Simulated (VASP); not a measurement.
# MnF2 with LDA + U: from relaxation to properties, part 3 of 14

Aim: relax MnF2 with LDA + U, compute its properties on that cell and hold them against experiment. The start is a cell from a database of measured crystal structures.

VASP 6.6.1, plane waves and PAW; the level of theory is named at each step.

So far, gap on the k-mesh (eV): step 2 (magnetic order: ferromagnetic) 2.42; step 3 (magnetic order: antiferromagnetic within the cell) 3.45.

## Step 4: Magnetic order: antiferromagnetic, q = (0, 0, 1/2)

Level of this step: LDA, DFT+U (Mn d 5 eV), spin-polarised from an antiferromagnetic start; plane waves and PAW (Mn_pv, F) (VASP).

System of this step: MnF2. The structure is tetragonal, space group P4_2/mnm (No. 136). Conventional cell: a = 4.874 Å, b = 4.874 Å, c = 3.311 Å, α = 90.00°, β = 90.00°, γ = 90.00°. Nearest to Mn lie 6 F at 2.10 to 2.13 Å. Nearest to F lie 3 Mn at 2.10 to 2.13 Å. Farther neighbours and most contacts between anions are not listed.

Next, a pattern with opposite moments, which needs a doubled cell; q is given in the reciprocal vectors of the primitive cell.

The input, INCAR:

```
SYSTEM = MnF2
PREC = Accurate
ENCUT = 520
EDIFF = 1E-06
NELM = 100
ISMEAR = 0
SIGMA = 0.05
LREAL = .FALSE.
ALGO = Normal
GGA = CA
NBANDS = 72
ISPIN = 2
MAGMOM = 4 -4 4 -4 0 0 0 0 0 0 0 0
LDAU = .TRUE.
LDAUTYPE = 2
LDAUL = 2 -1
LDAUU = 5 0
LDAUJ = 0 0
LDAUPRINT = 1
LASPH = .TRUE.
LMAXMIX = 4
LORBIT = 11
LWAVE = .FALSE.
LCHARG = .FALSE.
KPAR = 8
ISIF = 2
```

The input, POSCAR:

```
MnF2
1.0
    4.8738000000      0.0000000000      0.0000000000
    0.0000000000      4.8738000000      0.0000000000
    0.0000000000      0.0000000000      6.6214000000
Mn F
4 8
Direct
    0.0000000000      0.0000000000      0.0000000000
    0.0000000000      0.0000000000      0.5000000000
    0.5000000000      0.5000000000      0.2500000000
    0.5000000000      0.5000000000      0.7500000000
    0.3053000000      0.3053000000      0.0000000000
    0.3053000000      0.3053000000      0.5000000000
    0.1947000000      0.8053000000      0.2500000000
    0.1947000000      0.8053000000      0.7500000000
    0.6947000000      0.6947000000      0.0000000000
    0.6947000000      0.6947000000      0.5000000000
    0.8053000000      0.1947000000      0.2500000000
    0.8053000000      0.1947000000      0.7500000000
```

The input, KPOINTS:

```
Automatic mesh
0
Gamma
5 5 4
0 0 0
```

Potentials, in the order of the species: Mn_pv and F (LDA family, release 64).

The run is started by

```sh
> mpirun -np 8 vasp_std
```

Output:

```text
[banner, memory and clock lines left out]
running    8 mpi-ranks, on    1 nodes
 distrk:  each k-point on    1 cores,    8 groups
 distr:  one band on    1 cores,    1 groups

 POSCAR found type information on POSCAR MnF
 POSCAR found :  2 types and      12 ions
 [... a notice as in an earlier step ...]

 LDA part: xc-table for (Slater(with rela. corr.)+CA(PZ))
 , standard interpolation
 POSCAR, INCAR and KPOINTS ok, starting setup
 FFT: planning ... GRIDC
 FFT: planning ... GRID_SOFT
 FFT: planning ... GRID
 WAVECAR not read
 entering main loop
       N       E                     dE             d eps       ncg     rms          rms(c)
DAV:   1     0.151067637414E+04    0.15107E+04   -0.59026E+04  5288   0.170E+03
DAV:   2     0.970016787275E+02   -0.14137E+04   -0.13022E+04  5360   0.516E+02
DAV:   3    -0.722636768454E+02   -0.16927E+03   -0.16599E+03  5664   0.192E+02
DAV:   4    -0.770872719174E+02   -0.48236E+01   -0.48019E+01  5784   0.343E+01
DAV:   5    -0.771491221227E+02   -0.61850E-01   -0.61834E-01  5680   0.428E+00    0.312E+01
DAV:   6    -0.766657287248E+02    0.48339E+00   -0.44350E+01  6232   0.367E+01    0.242E+01
DAV:   7    -0.790590828232E+02   -0.23934E+01   -0.46854E+00  5448   0.181E+01    0.147E+01
DAV:   8    -0.779784206861E+02    0.10807E+01   -0.10969E+00  6432   0.840E+00    0.112E+01
DAV:   9    -0.794806304206E+02   -0.15022E+01   -0.23409E-01  5672   0.489E+00    0.133E+00
DAV:  10    -0.794811242722E+02   -0.49385E-03   -0.79082E-02  5736   0.141E+00    0.567E-01
DAV:  11    -0.794810137114E+02    0.11056E-03   -0.10720E-02  5640   0.542E-01    0.261E-01
DAV:  12    -0.794813830170E+02   -0.36931E-03   -0.18918E-03  5824   0.342E-01    0.153E-01
DAV:  13    -0.794813623212E+02    0.20696E-04   -0.39673E-04  5712   0.109E-01    0.693E-02
DAV:  14    -0.794813404885E+02    0.21833E-04   -0.10078E-04  5616   0.548E-02    0.580E-02
DAV:  15    -0.794813402170E+02    0.27149E-06   -0.90438E-06  5320   0.179E-02
   1 F= -.79481340E+02 E0= -.79481340E+02  d E =-.171345E-11  mag=     0.0000
```

The job ended after 55 s (8 MPI ranks of Intel Xeon 6975P-C (Granite Rapids), shared host; peak memory 3.2 GiB; 7.1 min of CPU time).

From OUTCAR (step 4):

```text
  LATTYP: Found a simple tetragonal cell.
 ALAT       =     4.8738000000
 C/A-ratio  =     1.3585703147

 Found     18 irreducible k-points:

   k-points           NKPTS =     18   k-points in BZ     NKDIM =     18   number of bands    NBANDS=     72

   dimension x,y,z NGX =    36 NGY =   36 NGZ =   50
   dimension x,y,z NGXF=    72 NGYF=   72 NGZF=  100

   ENCUT  =  520.0 eV  38.22 Ry    6.18 a.u.   9.06  9.06 12.31*2*pi/ulx,y,z

   NELECT =     108.0000    total number of electrons

atom =   1  type =  1  l = 2

 onsite density matrix

spin component  1

  0.9708 -0.0000 -0.0200  0.0000 -0.0000
 -0.0000  0.9659  0.0000 -0.0174 -0.0000
 -0.0200  0.0000  0.9604 -0.0000 -0.0000
  0.0000 -0.0174 -0.0000  0.9659 -0.0000
 -0.0000 -0.0000 -0.0000 -0.0000  0.9483

spin component  2

  0.0450 -0.0000 -0.0245  0.0000 -0.0000
 -0.0000  0.0368 -0.0000 -0.0214  0.0000
 -0.0245 -0.0000  0.0307  0.0000 -0.0000
  0.0000 -0.0214  0.0000  0.0368  0.0000
 -0.0000  0.0000 -0.0000  0.0000  0.0139

 occupancies and eigenvectors

  o =  0.0123  v =  0.0000  0.0000  0.0000  0.0000  0.0000  0.5998 -0.0000  0.8001 -0.0000  0.0000      0.0000  0.0000  0.0000  0.0000  0.0000  0.0000  0.0000  0.0000  0.0000  0.0000
  o =  0.0139  v =  0.0000  0.0000  0.0000  0.0000  0.0000  0.0000  0.0000  0.0000 -0.0000 -1.0000      0.0000  0.0000  0.0000  0.0000  0.0000  0.0000  0.0000  0.0000  0.0000  0.0000
  o =  0.0154  v =  0.0000  0.0000  0.0000  0.0000  0.0000  0.0000 -0.7071 -0.0000 -0.7071 -0.0000      0.0000  0.0000  0.0000  0.0000  0.0000  0.0000  0.0000  0.0000  0.0000  0.0000
  o =  0.0582  v =  0.0000  0.0000  0.0000  0.0000  0.0000  0.0000  0.7071 -0.0000 -0.7071  0.0000      0.0000  0.0000  0.0000  0.0000  0.0000  0.0000  0.0000  0.0000  0.0000  0.0000
  o =  0.0634  v =  0.0000  0.0000  0.0000  0.0000  0.0000 -0.8001  0.0000  0.5998 -0.0000 -0.0000      0.0000  0.0000  0.0000  0.0000  0.0000  0.0000  0.0000  0.0000  0.0000  0.0000
  o =  0.9449  v =  0.6121 -0.0000  0.7908 -0.0000  0.0000  0.0000  0.0000  0.0000  0.0000  0.0000      0.0000  0.0000  0.0000  0.0000  0.0000  0.0000  0.0000  0.0000  0.0000  0.0000
  o =  0.9483  v =  0.0000  0.0000  0.0000 -0.0000 -1.0000  0.0000  0.0000  0.0000  0.0000  0.0000      0.0000  0.0000  0.0000  0.0000  0.0000  0.0000  0.0000  0.0000  0.0000  0.0000
  o =  0.9485  v =  0.0000  0.7071  0.0000  0.7071  0.0000  0.0000  0.0000  0.0000  0.0000  0.0000      0.0000  0.0000  0.0000  0.0000  0.0000  0.0000  0.0000  0.0000  0.0000  0.0000
  o =  0.9832  v =  0.0000  0.7071 -0.0000 -0.7071  0.0000  0.0000  0.0000  0.0000  0.0000  0.0000      0.0000  0.0000  0.0000  0.0000  0.0000  0.0000  0.0000  0.0000  0.0000  0.0000
  o =  0.9863  v = -0.7908  0.0000  0.6121 -0.0000 -0.0000  0.0000  0.0000  0.0000  0.0000  0.0000      0.0000  0.0000  0.0000  0.0000  0.0000  0.0000  0.0000  0.0000  0.0000  0.0000

atom =   2  type =  1  l = 2

 onsite density matrix

spin component  1

  0.0450 -0.0000 -0.0245  0.0000  0.0000
 -0.0000  0.0368 -0.0000 -0.0214  0.0000
 -0.0245 -0.0000  0.0307  0.0000  0.0000
  0.0000 -0.0214  0.0000  0.0368  0.0000
  0.0000  0.0000  0.0000  0.0000  0.0139

spin component  2

 occupancies and eigenvectors

  o =  0.0123  v =  0.5998 -0.0000  0.8001 -0.0000 -0.0000  0.0000  0.0000  0.0000  0.0000  0.0000      0.0000  0.0000  0.0000  0.0000  0.0000  0.0000  0.0000  0.0000  0.0000  0.0000
  o =  0.0139  v =  0.0000  0.0000  0.0000 -0.0000  1.0000  0.0000  0.0000  0.0000  0.0000  0.0000      0.0000  0.0000  0.0000  0.0000  0.0000  0.0000  0.0000  0.0000  0.0000  0.0000
  o =  0.0154  v =  0.0000 -0.7071 -0.0000 -0.7071  0.0000  0.0000  0.0000  0.0000  0.0000  0.0000      0.0000  0.0000  0.0000  0.0000  0.0000  0.0000  0.0000  0.0000  0.0000  0.0000
  o =  0.0582  v =  0.0000 -0.7071  0.0000  0.7071  0.0000  0.0000  0.0000  0.0000  0.0000  0.0000      0.0000  0.0000  0.0000  0.0000  0.0000  0.0000  0.0000  0.0000  0.0000  0.0000
  o =  0.0634  v = -0.8001  0.0000  0.5998 -0.0000  0.0000  0.0000  0.0000  0.0000  0.0000  0.0000      0.0000  0.0000  0.0000  0.0000  0.0000  0.0000  0.0000  0.0000  0.0000  0.0000
  o =  0.9449  v =  0.0000  0.0000  0.0000  0.0000  0.0000  0.6121  0.0000  0.7908 -0.0000  0.0000      0.0000  0.0000  0.0000  0.0000  0.0000  0.0000  0.0000  0.0000  0.0000  0.0000
  o =  0.9483  v =  0.0000  0.0000  0.0000  0.0000  0.0000  0.0000  0.0000  0.0000 -0.0000 -1.0000      0.0000  0.0000  0.0000  0.0000  0.0000  0.0000  0.0000  0.0000  0.0000  0.0000
  o =  0.9485  v =  0.0000  0.0000  0.0000  0.0000  0.0000  0.0000  0.7071  0.0000  0.7071  0.0000      0.0000  0.0000  0.0000  0.0000  0.0000  0.0000  0.0000  0.0000  0.0000  0.0000
  o =  0.9832  v =  0.0000  0.0000  0.0000  0.0000  0.0000  0.0000  0.7071 -0.0000 -0.7071  0.0000      0.0000  0.0000  0.0000  0.0000  0.0000  0.0000  0.0000  0.0000  0.0000  0.0000
  o =  0.9863  v =  0.0000  0.0000  0.0000  0.0000  0.0000 -0.7908  0.0000  0.6121 -0.0000  0.0000      0.0000  0.0000  0.0000  0.0000  0.0000  0.0000  0.0000  0.0000  0.0000  0.0000

atom =   3  type =  1  l = 2

 onsite density matrix

spin component  1

  0.9708 -0.0000  0.0200 -0.0000 -0.0000
 -0.0000  0.9659  0.0000  0.0174 -0.0000
  0.0200  0.0000  0.9604  0.0000 -0.0000
 -0.0000  0.0174  0.0000  0.9659 -0.0000
 -0.0000 -0.0000 -0.0000 -0.0000  0.9483

spin component  2

  0.0450 -0.0000  0.0245 -0.0000  0.0000
[...]
o =  0.9449  v =  0.0000  0.0000  0.0000  0.0000  0.0000  0.6121  0.0000 -0.7908  0.0000  0.0000      0.0000  0.0000  0.0000  0.0000  0.0000  0.0000  0.0000  0.0000  0.0000  0.0000
  o =  0.9483  v =  0.0000  0.0000  0.0000  0.0000  0.0000  0.0000 -0.0000  0.0000 -0.0000  1.0000      0.0000  0.0000  0.0000  0.0000  0.0000  0.0000  0.0000  0.0000  0.0000  0.0000
  o =  0.9485  v =  0.0000  0.0000  0.0000  0.0000  0.0000  0.0000 -0.7071  0.0000  0.7071 -0.0000      0.0000  0.0000  0.0000  0.0000  0.0000  0.0000  0.0000  0.0000  0.0000  0.0000
  o =  0.9832  v =  0.0000  0.0000  0.0000  0.0000  0.0000  0.0000  0.7071  0.0000  0.7071  0.0000      0.0000  0.0000  0.0000  0.0000  0.0000  0.0000  0.0000  0.0000  0.0000  0.0000
  o =  0.9863  v =  0.0000  0.0000  0.0000  0.0000  0.0000 -0.7908  0.0000 -0.6121  0.0000  0.0000      0.0000  0.0000  0.0000  0.0000  0.0000  0.0000  0.0000  0.0000  0.0000  0.0000

 E-fermi :   1.2605

 spin component 1
 k-point     1 :       0.0000    0.0000    0.0000
  band No.  band energies     occupation
    ...
     50      -0.4068      1.00000
     51      -0.1504      1.00000
     52       0.5802      1.00000
     53       0.5802      1.00000
     54       0.8460      1.00000
     55       4.3169      0.00000
     56       6.6695      0.00000
     57       6.9969      0.00000
     58       7.0301      0.00000
     59       7.0608      0.00000
    ...

 k-point     2 :       0.2000    0.0000    0.0000
  band No.  band energies     occupation
    ...
     50      -0.4084      1.00000
     51      -0.0473      1.00000
     52       0.4386      1.00000
     53       0.6571      1.00000
     54       0.9711      1.00000
     55       4.7777      0.00000
     56       6.7314      0.00000
     57       6.9489      0.00000
     58       7.0225      0.00000
     59       7.0297      0.00000
    ...

 k-point     3 :       0.4000    0.0000    0.0000
  band No.  band energies     occupation
    ...
     50      -0.4164      1.00000
     51       0.1001      1.00000
     52       0.2493      1.00000
     53       0.8752      1.00000
     54       1.0288      1.00000
     55       5.8823      0.00000
     56       6.7737      0.00000
     57       6.9060      0.00000
     58       6.9805      0.00000
     59       7.0432      0.00000
    ...

 k-point     4 :       0.2000    0.2000    0.0000
  band No.  band energies     occupation
    ...
     50      -0.4262      1.00000
     51      -0.0131      1.00000
     52       0.4612      1.00000
     53       0.5753      1.00000
     54       1.0189      1.00000
     55       5.1847      0.00000
     56       6.7749      0.00000
     57       6.9404      0.00000
     58       6.9953      0.00000
     59       7.0606      0.00000
    ...

  Total       -3.9733258     -3.9733258     -4.8494617      0.0000000      0.0000000      0.0000000
  in kB      -40.4743174    -40.4743174    -49.3990826      0.0000000      0.0000000      0.0000000
  external PRESSURE =     -43.4492391 kB  Pullay stress =       0.0000000 kB

  energy-cutoff  :      520.00
  volume of cell :      157.28
      direct lattice vectors                 reciprocal lattice vectors
     4.873800000  0.000000000  0.000000000     0.205178711  0.000000000  0.000000000
     0.000000000  4.873800000  0.000000000     0.000000000  0.205178711  0.000000000
     0.000000000  0.000000000  6.621400000     0.000000000  0.000000000  0.151025463

 POSITION                                       TOTAL-FORCE (eV/Angst)
 -----------------------------------------------------------------------------------
      0.00000      0.00000      0.00000         0.000000      0.000000     -0.020014
      0.00000      0.00000      3.31070         0.000000      0.000000     -0.020014
      2.43690      2.43690      1.65535        -0.000000      0.000000      0.020014
      2.43690      2.43690      4.96605         0.000000      0.000000      0.020014
      1.48797      1.48797      0.00000         0.012855      0.012855     -0.017634
      1.48797      1.48797      3.31070         0.012855      0.012855     -0.017634
      0.94893      3.92487      1.65535        -0.012855      0.012855      0.017634
      0.94893      3.92487      4.96605        -0.012855      0.012855      0.017634
      3.38583      3.38583      0.00000        -0.012855     -0.012855     -0.017634
      3.38583      3.38583      3.31070        -0.012855     -0.012855     -0.017634
      3.92487      0.94893      1.65535         0.012855     -0.012855      0.017634
      3.92487      0.94893      4.96605         0.012855     -0.012855      0.017634
 -----------------------------------------------------------------------------------
    total drift:                                0.000000      0.000000     -0.000000

  FREE ENERGIE OF THE ION-ELECTRON SYSTEM (eV)
  ---------------------------------------------------
  free  energy   TOTEN  =       -79.4813402170 eV

  energy  without entropy=      -79.4813402170  energy(sigma->0) =      -79.48134022

 total charge
# of ion       s       p       d       tot
------------------------------------------
    1        0.172   6.152   4.955  11.279
    2        0.172   6.152   4.955  11.279
    3        0.172   6.152   4.955  11.279
    4        0.172   6.152   4.955  11.279
    5        1.724   4.350   0.000   6.075
    6        1.724   4.350   0.000   6.075
    7        1.724   4.350   0.000   6.075
    8        1.724   4.350   0.000   6.075
    9        1.724   4.350   0.000   6.075
   10        1.724   4.350   0.000   6.075
   11        1.724   4.350   0.000   6.075
   12        1.724   4.350   0.000   6.075
--------------------------------------------------
tot         14.481  59.414  19.821  93.715

 magnetization (x)
# of ion       s       p       d       tot
------------------------------------------
    1        0.016   0.015   4.638   4.669
    2       -0.016  -0.015  -4.638  -4.669
    3        0.016   0.015   4.638   4.669
    4       -0.016  -0.015  -4.638  -4.669
    5        0.002   0.016   0.000   0.018
    6       -0.002  -0.016   0.000  -0.018
    7        0.002   0.016   0.000   0.018
    8       -0.002  -0.016   0.000  -0.018
    9        0.002   0.016   0.000   0.018
   10       -0.002  -0.016   0.000  -0.018
   11        0.002   0.016   0.000   0.018
   12       -0.002  -0.016   0.000  -0.018
--------------------------------------------------
tot          0.000   0.000  -0.000  -0.000

[... 2 parts as in an earlier step ...]

[... 6 further parts left out ...]
```

At this level the cell is under a tension of 4.3 GPa, so at these settings it is away from equilibrium.

This step gave:

| Item | Value |
| --- | --- |
| electrons | 108 |
| bands | 72 |
| irreducible k-points | 18 |
| symmetry operations | 8 |
| free energy (TOTEN) | -79.4813 eV |
| Fermi energy | 1.260 eV |
| pressure | -4.345 GPa |
| valence top at k | 0.4, 0, 0 |
| gap on the k-mesh | 3.288 eV |
| least direct gap on the k-mesh | 3.471 eV |

Spin moment in the PAW sphere by atom:

| atom | spin moment in the PAW sphere (μB) |
| --- | --- |
| Mn1 | 4.67 |
| Mn2 | -4.67 |
| Mn3 | 4.67 |
| Mn4 | -4.67 |
| F5 | 0.02 |
| F6 | -0.02 |
| F7 | 0.02 |
| F8 | -0.02 |
| F9 | 0.02 |
| F10 | -0.02 |
| F11 | 0.02 |
| F12 | -0.02 |

The energy lies -2.9 meV an atom from the first pattern. The run ends antiferromagnetic with a largest moment of 4.67 μB, and the mesh shows a gap of 3.29 eV.

(Part 3 of 14 ends here.)

[Lines on the potential files, build, host, timing and source positions are cut from VASP's logs without a mark.]

[Logs are printed without paths, hosts, clocks, repeated set-up lines and the standing remarks that a program may print on its own settings, such as how far it seeks lower states.]

[Hosts, paths, dates, database ids (printed as entryN), source tags and the programs' standing remarks are cut or masked in the printed files.]

[A measured line is paired with the nearest computed mode of its activity, which favours agreement.]

[In band tables of VASP the shares of atoms and orbitals are scaled to a sum of 1 inside the atoms' spheres.]
